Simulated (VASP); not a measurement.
# GeCl2 in VASP: a series of runs

One slab, GeCl2, is run at these levels: PBE+D3(BJ); tasks: single point.

Program: VASP 6.6.1. These are calculated values, not measurements. Logs are shortened: lines on timing, memory, paths and dates and some standing lists are left out, and cuts for length are marked.

## 1. Starting point

The cell holds a slab with vacuum, 3 atoms: a = 3.789 Å, b = 3.789 Å, c = 32.000 Å, α = 90.00°, β = 90.00°, γ = 120.00°.

The cell was built by a generator and needn't be a form met in nature.

## 2. Single point, PBE+D3(BJ)

Input file INCAR:

```
SYSTEM = GeCl2
PREC     = Accurate       ! precision mode
ENCUT    = 520            ! plane-wave cutoff, eV
EDIFF    = 1E-6           ! SCF threshold, eV
ISMEAR   = 0              ! smearing method
SIGMA    = 0.1            ! smearing width, eV
LREAL    = .FALSE.        ! projectors in reciprocal space
LASPH    = .TRUE.         ! aspherical terms in the spheres
NELM     = 100            ! most SCF steps
ALGO     = Normal         ! electronic algorithm
ISIF     = 2              ! what is computed and relaxed
LWAVE    = .FALSE.        ! write WAVECAR
LCHARG   = .FALSE.        ! write CHGCAR
LDIPOL   = .TRUE.       
IDIPOL   = 3            
DIPOL    = 0.5 0.5 0.500
GGA      = PE             ! functional
IVDW     = 12             ! dispersion correction
NBANDS   = 21             ! bands
```

Input file KPOINTS:

```
regular mesh
0
G
  9 9 1
  0 0 0
```

Input file POSCAR:

```
GeCl2
1.0
    3.7889068407      0.0000000000      0.0000000000
   -1.8944534203      3.2812895766      0.0000000000
    0.0000000000      0.0000000000     32.0000000000
Ge Cl
1 2
Direct
    0.0000000000      0.0000000000      0.5000000000
    0.3333333333      0.6666666667      0.5521020807
    0.3333333333      0.6666666667      0.4478979193
```

Potentials or basis: VASP PAW PBE potentials, release 64 (Ge_d, Cl).

Launch:

```
> cat potpaw_PBE.64/Ge_d/POTCAR potpaw_PBE.64/Cl/POTCAR > POTCAR
> mpirun -np 1 vasp_std > vasp.out
```

OUTCAR:

```text
SYSTEM = GeCl2
   PREC = Accurate
   ENCUT = 520
   EDIFF = 1E-6
   ISMEAR = 0
   LREAL = .FALSE.
   LASPH = .TRUE.
   NELM = 100
   ISIF = 2
   GGA = PE
   IVDW = 12
 IVDW          = 12

 ion  position               nearest neighbor table
   1  0.000  0.000  0.500-   2 2.75   3 2.75   2 2.75   3 2.75   2 2.75   3 2.75
   2  0.333  0.667  0.552-   1 2.75   1 2.75   1 2.75
   3  0.333  0.667  0.448-   1 2.75   1 2.75   1 2.75

  LATTYP: Found a hexagonal cell.
 ALAT       =     3.7889068407
 C/A-ratio  =     8.4457077847

  Lattice vectors:

 A1 = (   3.7889068407,   0.0000000000,   0.0000000000)
 A2 = (  -1.8944534203,   3.2812895766,   0.0000000000)
 A3 = (   0.0000000000,   0.0000000000,  32.0000000000)

Analysis of symmetry for initial positions (statically):
=====================================================================
 Subroutine PRICEL returns:
 Original cell was already a primitive cell.

 Routine SETGRP: Setting up the symmetry group for a
 hexagonal supercell.

 Subroutine GETGRP returns: Found 12 space group operations
 (whereof 12 operations were pure point group operations)
 out of a pool of 24 trial point group operations.

The static configuration has the point symmetry D_3h.

Analysis of symmetry for dynamics (positions and initial velocities):
=====================================================================
 Subroutine PRICEL returns:
 Original cell was already a primitive cell.

 Routine SETGRP: Setting up the symmetry group for a
 hexagonal supercell.

 Subroutine GETGRP returns: Found 12 space group operations
 (whereof 12 operations were pure point group operations)
 out of a pool of 24 trial point group operations.

The dynamic configuration has the point symmetry D_3h.

 Subroutine INISYM returns: Found 12 space group operations
 (whereof 12 operations are pure point group operations),
 and found     1 'primitive' translations

----------------------------------------------------------------------------------------

                                     Primitive cell

  volume of cell :     397.8400

  direct lattice vectors                    reciprocal lattice vectors
     3.788906841  0.000000000  0.000000000     0.263928368  0.152379114  0.000000000
    -1.894453420  3.281289577  0.000000000     0.000000000  0.304758229  0.000000000
     0.000000000  0.000000000 32.000000000     0.000000000  0.000000000  0.031250000

  length of vectors
     3.788906841  3.788906841 32.000000000     0.304758229  0.304758229  0.031250000

  position of ions in fractional coordinates (direct lattice)
     0.000000000  0.000000000  0.500000000
[... 76 lines left out ...]
   TEBEG  =    0.0;   TEEND  =   0.0 temperature during run
   PSTRESS=    0.0 pullay stress
   NELECT =      28.0000    total number of electrons
   NUPDOWN=      -1.0000    fix difference up-down
   EMIN   =  10.00;   EMAX   =-10.00  energy-range for DOS
   EFERMI =   0.00;   METHOD = LEGACY
   ISMEAR =     0;   SIGMA  =   0.10  broadening in eV -4-tet -1-fermi 0-gaus
   EFERMI_NEDOS =   21; number of points for ismear=-14 and -15
   IALGO  =     38    algorithm
   IMIX   =      4    mixing-type and parameters
     AMIX     =   0.40;   BMIX     =  1.00
     AMIX_MAG =   1.60;   BMIX_MAG =  1.00
  volume/ion in A,a.u.               =     132.61       894.92
  Fermi-wavevector in a.u.,A,eV,Ry     =   0.675914  1.277292  6.215952  0.456860
  Thomas-Fermi vector in A             =   1.753071
   LORBIT       =      0    0 simple, 1 ext, 2 COOP (PROOUT), +10 PAW based schemes
   GGA     = PE    functional components
   LHFCALC =     F    Hartree Fock is set to
   AEXX    =    0.0000 exact exchange contribution
   IVDW    =    12    specifies the selected vdW correction
   LEPSILON=     F    determine dielectric tensor
   LRPA    =     F    only Hartree local field effects (RPA)
 non-spin polarized calculation
 Gauss-broadening in eV      SIGMA  =   0.10
  energy-cutoff  :      520.00
  volume of cell :      397.84
 maximum number of plane-waves:     10757
   NGX = 15   NGY = 15   NGZ =119

 dipolmoment           0.000000      0.000000      0.000000 electrons x Angstroem

 number of electron      27.9999984 magnetization

 dipolmoment           0.000000      0.000000     -0.000000 electrons x Angstroem

 Free energy of the ion-electron system (eV)
  ---------------------------------------------------
  ext. energy  EPLUGINS =         0.00000000
  ---------------------------------------------------
  free energy    TOTEN  =       -10.12899021 eV

  energy without entropy =      -10.12899021  energy(sigma->0) =      -10.12899021

 E-fermi :  -5.2851     XC(G=0):  -1.9764

 val. band max:       -5.7891573791   @ k =   0.1111   0.1111   0.0000
 cond. band min:      -2.8394456607   @ k =   0.3333   0.3333   0.0000
 fundamental gap:      2.9497117184
 Fermi energy:        -5.2851105785

 k-point     1 :       0.0000    0.0000    0.0000
  band No.  band energies     occupation
      1     -29.7050      2.00000
      2     -29.7050      2.00000
      3     -29.6809      2.00000
      4     -29.6801      2.00000
      5     -29.6801      2.00000
      6     -20.0181      2.00000
[... 277 lines left out ...]
     20       4.4994      0.00000
     21       4.5044      0.00000

------------------------ aborting loop because EDIFF is reached ----------------------------------------

 vacuum level on the upper side and lower side of the slab       (xc-potential included)        -0.007        -0.007

 Edisp (eV)   -0.47024

 E8    (eV) :    -0.1920

  FORCE on cell =-STRESS in cart. coord.  units (eV):
  Direction    XX          YY          ZZ          XY          YZ          ZX
  --------------------------------------------------------------------------------------
  -------------------------------------------------------------------------------------
  Total      -0.01861    -0.01861    -0.03772    -0.00000     0.00000     0.00000
  in kB      -0.07495    -0.07495    -0.15189    -0.00000     0.00000     0.00000
  external pressure =       -0.10 kB  Pullay stress =        0.00 kB

 VOLUME and BASIS-vectors are now :
 -----------------------------------------------------------------------------
  energy-cutoff  :      520.00
  volume of cell :      397.84
      direct lattice vectors                 reciprocal lattice vectors
     3.788906841  0.000000000  0.000000000     0.263928368  0.152379114  0.000000000
    -1.894453420  3.281289577  0.000000000     0.000000000  0.304758229  0.000000000
     0.000000000  0.000000000 32.000000000     0.000000000  0.000000000  0.031250000

 POSITION                                       TOTAL-FORCE (eV/Angst)
 -----------------------------------------------------------------------------------
      0.00000      0.00000     16.00000        -0.000000      0.000000      0.000000
     -0.00000      2.18753     17.66727        -0.000000      0.000000     -0.002109
     -0.00000      2.18753     14.33273         0.000000     -0.000000      0.002109
 -----------------------------------------------------------------------------------
    total drift:                                0.000001     -0.000000     -0.000000

  FREE ENERGIE OF THE ION-ELECTRON SYSTEM (eV)
  ---------------------------------------------------
  free  energy   TOTEN  =       -10.5992347891 eV

  energy  without entropy=      -10.5992347891  energy(sigma->0) =      -10.59923479

 vacuum level on the upper side and lower side of the slab         1.632         1.632
```

OSZICAR:

```text
N       E                     dE             d eps       ncg     rms          rms(c)
DAV:   1     0.221382235861E+03    0.22138E+03   -0.11226E+04   568   0.112E+03
DAV:   2     0.308979606654E+02   -0.19048E+03   -0.18345E+03   676   0.228E+02
DAV:   3    -0.898613665488E+01   -0.39884E+02   -0.39155E+02   631   0.114E+02
[... 13 lines left out ...]
DAV:  17    -0.101289744701E+02   -0.31145E-04   -0.19593E-06   501   0.729E-03    0.206E-03
DAV:  18    -0.101289790368E+02   -0.45666E-05   -0.15980E-07   480   0.269E-03    0.829E-04
DAV:  19    -0.101289863040E+02   -0.72672E-05   -0.12454E-07   454   0.148E-03    0.234E-04
DAV:  20    -0.101289892905E+02   -0.29865E-05   -0.45812E-08   426   0.921E-04    0.304E-04
DAV:  21    -0.101289902118E+02   -0.92133E-06   -0.11609E-08   362   0.668E-04
   1 F= -.10599235E+02 E0= -.10599235E+02  d E =-.393452E-13
```

Wall time 3.3 min (1 thread of Intel Xeon Platinum 8488C (Sapphire Rapids), shared host); peak memory 0.49 GiB.

What came out:

```
Free energy                : -10.5992 eV
Band gap on the k mesh     : 2.95 eV, indirect (least direct gap 3.09 eV)
Dispersion energy per atom : -0.157 eV
```

Forces on the atoms (eV/Å):
```
Ge   0.000  0.000  0.000
Cl   0.000  0.000 -0.002
Cl   0.000  0.000  0.002
```

Levels at points of the mesh, in eV from the valence-band top:
```csv
k point,band 12,band 13,band 14,band 15,band 16,band 17
"(0.00, 0.00, 0.00)",-0.89,-0.89,-0.51,3.48,4.35,4.35
```

## 3. Single point, PBE+D3(BJ)

This run uses another cell than the first one, of 76.82 Å³/atom, 0.579 times its volume.

Input file INCAR:

```
SYSTEM = GeCl2
ALGO = Normal
DIPOL = 0.5 0.5 0.500
EDIFF = 1E-6
ENCUT = 520
GGA = PE
IDIPOL = 3
ISIF = 2
ISMEAR = 0
IVDW = 12
LASPH = .TRUE.
LCHARG = .FALSE.
LDIPOL = .TRUE.
LREAL = .FALSE.
LWAVE = .FALSE.
NBANDS = 21
NELM = 100
PREC = Accurate
SIGMA = 0.1
```

Input file KPOINTS:

```
k-points
0
G
  9 9 1
  0 0 0
```

Input file POSCAR:

```
GeCl2
1.0
    2.8837712000      0.0000000000      0.0000000000
   -1.4418856000      2.4974191179      0.0000000000
    0.0000000000      0.0000000000     32.0000000000
Ge Cl
1 2
Direct
    0.0000000000      0.0000000000      0.5000000000
    0.3333333333      0.6666666667      0.5423023007
    0.3333333333      0.6666666667      0.4576976993
```

Potentials or basis: VASP PAW PBE potentials, release 64 (Ge_d, Cl).

Launch:

```
> cat potpaw_PBE.64/Ge_d/POTCAR potpaw_PBE.64/Cl/POTCAR > POTCAR
> mpirun -np 1 vasp_std > vasp.out
```

It took 2.1 min on 1 thread of Intel Xeon Platinum 8488C (Sapphire Rapids), shared host; peak memory 0.36 GiB.

The run converged. Its results:

```yaml
Free_energy: -2.9791 eV
Largest_force: 10.098 eV/Å
Band_gap_on_the_k_mesh: none (metal or under the smearing width)
Dispersion_energy_per_atom: -0.284 eV
```

Forces on the atoms (eV/Å):
```
Ge    0.000   0.000   0.000
Cl    0.000   0.000  10.098
Cl    0.000   0.000 -10.098
```

Levels at points of the mesh, in eV from the Fermi level:
```
           k point  band 11  band 12  band 13  band 14  band 15  band 16  band 17  band 18
(0.00, 0.00, 0.00)    -5.43    -4.34    -4.34    -0.52     2.11     2.42     2.93     3.17
```

(Continued in part 2 of 2.)
